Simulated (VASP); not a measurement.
Level of theory: PBEsol GGA, VASP's PBE PAW potentials (set 64) (plane waves; VASP).

Input for VASP

### POSCAR
```
La2Ni2I
4.122220
  1.0000000000   0.0000000000   0.0000000000
 -0.5000000000   0.8660253456   0.0000000000
  0.0000000000   0.0000000000   2.1490653095
La Ni I
2 2 1
Direct
  0.0008080000   0.0106470000   0.2058120000
 -0.0266480000  -0.0038360000   0.7912750000
  0.3327190000   0.6534320000  -0.0022570000
  0.6823170000   0.3392920000   0.0021690000
  0.6774700000   0.3337970000   0.5030000000
```

File KPOINTS:
```
Automatic mesh
0
Gamma
5 5 2
0 0 0
```

**INCAR**
```
# general
SYSTEM   =  La2Ni2I
PREC     =  Accurate
ENCUT    =  300   # plane-wave cut-off (eV)
LREAL    =  F   # projection in real space or not
LASPH    =  T   # aspherical one-centre terms

# electronic loop
EDIFF    =  1E-6
NELM     =  100
ALGO     =  Normal   # blocked Davidson
LMAXMIX  =  6

# smearing
ISMEAR   =  0
SIGMA    =  0.1   # width (eV)

# functional
GGA      =  PS   # PBEsol

# ions
ISIF     =  2

# output
LWAVE    =  F
LCHARG   =  F
```

POTCAR, in this order: La Ni I (PBE.64 set). Program: vasp_std.

At this cut-off the stress carries a Pulay error, which pulls relaxed volumes low. Unless said otherwise, spin-orbit coupling is left out, though it shifts the bands of the heavy elements here.

**Question.** Estimate the energy per atom (σ→0), pressure, largest force, band gap (on the k-mesh).

**Answer.** 
```json
{
 "energy per atom (σ→0)": "-5.645 eV/atom",
 "band gap (on the k-mesh)": "none (metal, semimetal or under 0.01 eV)",
 "pressure": "-2.46 GPa",
 "largest_force": "0.427 eV/Å"
}
```

File OSZICAR:
```
...
DAV:  16    -0.282442456822E+02    0.30008E-02   -0.32499E-03  2784   0.483E-01    0.460E-01
DAV:  17    -0.282426295131E+02    0.16162E-02   -0.35956E-03  2784   0.533E-01    0.143E-01
DAV:  18    -0.282425080600E+02    0.12145E-03   -0.11641E-03  2832   0.340E-01    0.382E-02
DAV:  19    -0.282425039622E+02    0.40978E-05   -0.12030E-04  2856   0.116E-01    0.181E-02
DAV:  20    -0.282425099886E+02   -0.60264E-05   -0.66655E-05  2816   0.728E-02    0.287E-02
DAV:  21    -0.282425029454E+02    0.70432E-05   -0.31325E-05  2584   0.520E-02    0.562E-03
DAV:  22    -0.282425031335E+02   -0.18808E-06   -0.16773E-06  1216   0.142E-02
   1 F= -.28242503E+02 E0= -.28225571E+02  d E =-.338647E-01
```

The structure comes from a computed database's La2Ni2I entry, with the atoms displaced at random from their sites, so the forces aren't those of the undistorted crystal; how it stands against other phases isn't given here. The cell was not relaxed at this level. The k-mesh is coarse (spacing up to 0.35 per Å, 2π included), so the numbers may not be converged in it. The run is one of a series of settings (GGA = PS, POTCAR La Ni I (PBE.64 set) against the base run), some of them coarse on purpose. The run is not spin-polarised, so no magnetic state was tried. The electron count is odd and the run is not spin-polarised, which forces a metal.
